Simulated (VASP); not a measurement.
Computed with r2SCAN meta-GGA, VASP's PBE PAW potentials (set 64) (plane waves; VASP).

The input files of a VASP run:

File KPOINTS:
```
Regular mesh
0
Gamma
 13 13 13
0 0 0
```

File POSCAR:
```
Li
1
   -1.7450000000     1.7450000000     1.7450000000
    1.7450000000    -1.7450000000     1.7450000000
    1.7450000000     1.7450000000    -1.7450000000
Li
1
Direct
  0.0000000000   0.0000000000   0.0000000000
```

INCAR:
```
ALGO=Normal
EDIFF=1E-6
EDIFFG=-0.01
ENCUT=520
IBRION=2
ISIF=3
ISMEAR=1
LASPH=T
LCHARG=F
LMIXTAU=T
LREAL=F
LWAVE=F
METAGGA=R2SCAN
NELM=100
NSW=60
PREC=Accurate
SIGMA=0.1
SYSTEM=Li
```

POTCAR, in this order: Li_sv (PBE.64 set). Program: vasp_std.

The resulting files:

File OSZICAR:
```
       N       E                     dE             d eps       ncg     rms          rms(c)
DAV:   1     0.784153204045E-01    0.78415E-01   -0.72604E+02   845   0.427E+02
DAV:   2    -0.253668078731E+01   -0.26151E+01   -0.25374E+01  1200   0.635E+01
DAV:   3    -0.265407023708E+01   -0.11739E+00   -0.11737E+00  1045   0.972E+00
DAV:   4    -0.265724179282E+01   -0.31716E-02   -0.31506E-02  1140   0.144E+00
DAV:   5    -0.265726761875E+01   -0.25826E-04   -0.25826E-04  1035   0.122E-01    0.118E-01
DAV:   6    -0.225383143177E+01    0.40344E+00   -0.15569E-01  1200   0.272E+00    0.348E-01
DAV:   7    -0.222423144327E+01    0.29600E-01   -0.10066E-02  1135   0.119E+00    0.272E-01
DAV:   8    -0.237642868699E+01   -0.15220E+00   -0.37618E-02   960   0.302E+00    0.106E-01
DAV:   9    -0.238751417407E+01   -0.11085E-01   -0.10620E-02   885   0.141E+00    0.317E-02
DAV:  10    -0.238262113845E+01    0.48930E-02   -0.99292E-03   840   0.177E+00    0.362E-02
DAV:  11    -0.238678694047E+01   -0.41658E-02   -0.65013E-03   840   0.138E+00    0.865E-03
DAV:  12    -0.238211689326E+01    0.46700E-02   -0.22761E-03   840   0.717E-01    0.132E-02
DAV:  13    -0.238216237830E+01   -0.45485E-04   -0.83914E-05  1170   0.156E-01    0.157E-02
DAV:  14    -0.238221333161E+01   -0.50953E-04   -0.80849E-06  1035   0.438E-02    0.160E-02
DAV:  15    -0.238232214537E+01   -0.10881E-03   -0.71597E-05   985   0.829E-02    0.141E-02
DAV:  16    -0.238233514124E+01   -0.12996E-04   -0.27767E-06   955   0.238E-02    0.147E-02
DAV:  17    -0.238233861159E+01   -0.34704E-05   -0.78372E-08   830   0.473E-03    0.149E-02
DAV:  18    -0.238259328250E+01   -0.25467E-03   -0.38331E-04   900   0.156E-01    0.677E-03
DAV:  19    -0.238265841081E+01   -0.65128E-04   -0.58844E-05  1015   0.694E-02    0.183E-03
DAV:  20    -0.238263999376E+01    0.18417E-04   -0.13179E-06   865   0.141E-02    0.134E-03
DAV:  21    -0.238265037415E+01   -0.10380E-04   -0.98662E-07   960   0.103E-02    0.942E-04
DAV:  22    -0.238262494570E+01    0.25428E-04   -0.41385E-06   875   0.173E-02    0.531E-04
DAV:  23    -0.238262378927E+01    0.11564E-05   -0.75978E-08   545   0.401E-03    0.271E-04
DAV:  24    -0.238262332641E+01    0.46285E-06   -0.65589E-08   435   0.345E-03
   1 F= -.23826233E+01 E0= -.23825935E+01  d E =-.238262E+01
       N       E                     dE             d eps       ncg     rms          rms(c)
DAV:   1    -0.238317725005E+01   -0.55346E-03   -0.42978E-03  1110   0.712E-01    0.142E-01
DAV:   2    -0.238314198502E+01    0.35265E-04   -0.58655E-04   915   0.265E-01    0.949E-02
DAV:   3    -0.238354116223E+01   -0.39918E-03   -0.44961E-04   845   0.255E-01    0.262E-02
DAV:   4    -0.238296605663E+01    0.57511E-03   -0.34985E-04   840   0.310E-01    0.134E-02
DAV:   5    -0.238291828686E+01    0.47770E-04   -0.33097E-05   840   0.840E-02    0.663E-03
DAV:   6    -0.238293557739E+01   -0.17291E-04   -0.13100E-06  1045   0.162E-02    0.848E-03
DAV:   7    -0.238286407649E+01    0.71501E-04   -0.32354E-05   940   0.673E-02    0.464E-03
DAV:   8    -0.238286602733E+01   -0.19508E-05   -0.52118E-07  1300   0.836E-03    0.445E-03
DAV:   9    -0.238283792589E+01    0.28101E-04   -0.39701E-06   935   0.228E-02    0.319E-03
DAV:  10    -0.238279080089E+01    0.47125E-04   -0.20006E-05   880   0.461E-02    0.922E-04
DAV:  11    -0.238280173595E+01   -0.10935E-04   -0.77264E-07   940   0.970E-03    0.458E-04
DAV:  12    -0.238280667763E+01   -0.49417E-05   -0.89744E-08   485   0.325E-03    0.263E-04
DAV:  13    -0.238280605089E+01    0.62674E-06   -0.22162E-08   430   0.201E-03
   2 F= -.23828061E+01 E0= -.23827748E+01  d E =-.182724E-03
       N       E                     dE             d eps       ncg     rms          rms(c)
DAV:   1    -0.238348613835E+01   -0.67946E-03   -0.12075E-02  1105   0.121E+00    0.236E-01
DAV:   2    -0.238343936109E+01    0.46777E-04   -0.16943E-03   915   0.453E-01    0.159E-01
DAV:   3    -0.238412215541E+01   -0.68279E-03   -0.82979E-04   840   0.412E-01    0.391E-02
DAV:   4    -0.238320042182E+01    0.92173E-03   -0.10843E-03   840   0.527E-01    0.192E-02
DAV:   5    -0.238287378359E+01    0.32664E-03   -0.17179E-04   840   0.201E-01    0.851E-03
DAV:   6    -0.238289078223E+01   -0.16999E-04   -0.84400E-06  1315   0.260E-02    0.107E-02
DAV:   7    -0.238288544412E+01    0.53381E-05   -0.77111E-06   925   0.371E-02    0.115E-02
DAV:   8    -0.238283190400E+01    0.53540E-04   -0.15208E-05   935   0.412E-02    0.113E-02
DAV:   9    -0.238283381181E+01   -0.19078E-05   -0.36798E-06  1105   0.245E-02    0.114E-02
DAV:  10    -0.238286092204E+01   -0.27110E-04   -0.28393E-06   915   0.161E-02    0.124E-02
DAV:  11    -0.238279019081E+01    0.70731E-04   -0.27905E-05   880   0.411E-02    0.962E-03
DAV:  12    -0.238270732356E+01    0.82867E-04   -0.39529E-05   940   0.479E-02    0.666E-03
DAV:  13    -0.238264314121E+01    0.64182E-04   -0.22333E-05   925   0.358E-02    0.411E-03
DAV:  14    -0.238262939820E+01    0.13743E-04   -0.14059E-06  1015   0.111E-02    0.331E-03
DAV:  15    -0.238253569586E+01    0.93702E-04   -0.31399E-05   905   0.434E-02    0.781E-04
DAV:  16    -0.238253769083E+01   -0.19950E-05   -0.25882E-07   950   0.733E-03    0.182E-04
DAV:  17    -0.238252997558E+01    0.77152E-05   -0.27674E-07   845   0.408E-03    0.252E-04
DAV:  18    -0.238253379195E+01   -0.38164E-05   -0.25280E-08   420   0.171E-03    0.297E-05
DAV:  19    -0.238253356054E+01    0.23141E-06   -0.51778E-09   420   0.840E-04
   3 F= -.23825336E+01 E0= -.23824995E+01  d E =0.897659E-04
```

OUTCAR:
```
------------------------ aborting loop because EDIFF is reached ----------------------------------------
  FORCE on cell =-STRESS in cart. coord.  units (eV):
  Direction    XX          YY          ZZ          XY          YZ          ZX
  --------------------------------------------------------------------------------------
  Total       -0.0083907     -0.0083907     -0.0083907      0.0000000      0.0000000     -0.0000000
  in kB       -0.6465921     -0.6465921     -0.6465921      0.0000000      0.0000000     -0.0000000
  external PRESSURE =      -0.6465921 kB  Pullay stress =       0.0000000 kB
  volume of cell :       20.79
      direct lattice vectors                 reciprocal lattice vectors
    -1.732230662  1.732230662  1.732230662     0.000000000  0.288645162  0.288645162
     1.732230662 -1.732230662  1.732230662     0.288645162  0.000000000  0.288645162
     1.732230662  1.732230662 -1.732230662     0.288645162  0.288645162  0.000000000
 POSITION                                       TOTAL-FORCE (eV/Angst)
 -----------------------------------------------------------------------------------
     -0.00000      0.00000      0.00000        -0.000000     -0.000000      0.000000
 -----------------------------------------------------------------------------------
    total drift:                                0.000000      0.000000     -0.000000
  FREE ENERGIE OF THE ION-ELECTRON SYSTEM (eV)
  ---------------------------------------------------
  free  energy   TOTEN  =        -2.3825335605 eV

  energy  without entropy=       -2.3824314862  energy(sigma->0) =       -2.38249954

 reached required accuracy - stopping structural energy minimisation
```
(Selected blocks of OUTCAR.)

File CONTCAR:
```
Li
   1.00000000000000
    -1.7322306617174679    1.7322306617174679    1.7322306617174679
     1.7322306617174679   -1.7322306617174679    1.7322306617174679
     1.7322306617174679    1.7322306617174679   -1.7322306617174679
  Li
     1
Direct
     0.0000000000000000    0.0000000000000000    0.0000000000000000
```

**OUTCAR**
```
 val. band max:        0.5922648774   @ k =  -0.3846   0.4615   0.0769

 cond. band min:       0.6535855557   @ k =   0.4615   0.0000   0.0000


 Fermi energy:         0.6310932015

 k-point     1 :       0.0000    0.0000    0.0000
  band No.  band energies     occupation
      1     -47.5502      2.00000
      2      -3.2711      2.00000
      3      16.5903      0.00000
      4      16.5916      0.00000
      5      16.5916      0.00000

 k-point     2 :       0.0769    0.0000    0.0000
  band No.  band energies     occupation
      1     -47.5490      2.00000
      2      -3.1500      2.00000
      3      15.6240      0.00000
      4      15.9246      0.00000
      5      16.3494      0.00000

 k-point     3 :       0.1538    0.0000    0.0000
  band No.  band energies     occupation
      1     -47.5460      2.00000
      2      -2.7873      2.00000
      3      13.2025      0.00000
      4      14.7357      0.00000
      5      15.6999      0.00000

 k-point     4 :       0.2308    0.0000    0.0000
  band No.  band energies     occupation
      1     -47.5419      2.00000
      2      -2.1836      2.00000
      3      10.4982      0.00000
      4      13.6361      0.00000
      5      14.9005      0.00000

 k-point     5 :       0.3077    0.0000    0.0000
  band No.  band energies     occupation
      1     -47.5374      2.00000
      2      -1.3475      2.00000
      3       7.9808      0.00000
      4      12.7718      0.00000
      5      14.1847      0.00000

 k-point     6 :       0.3846    0.0000    0.0000
  band No.  band energies     occupation
      1     -47.5337      2.00000
      2      -0.3236      2.00000
      3       5.8085      0.00000
      4      12.1848      0.00000
      5      13.6697      0.00000

 k-point     7 :       0.4615    0.0000    0.0000
  band No.  band energies     occupation
      1     -47.5316      2.00000
      2       0.6536      0.62978
      3       4.2505      0.00000
...
```

Energy and stress use the plane-wave basis of the starting cell. The energy ends slightly above that of the first step although the stress has shrunk, so energy differences this small between the steps aren't meaningful. Li is a metal: the band maximum and minimum listed are only the levels nearest the Fermi energy on this k-mesh, not the edges of a gap.

The crystal is elemental Li in the bcc structure. This run relaxes it. Symmetry was kept, so distortions that lower it aren't found.
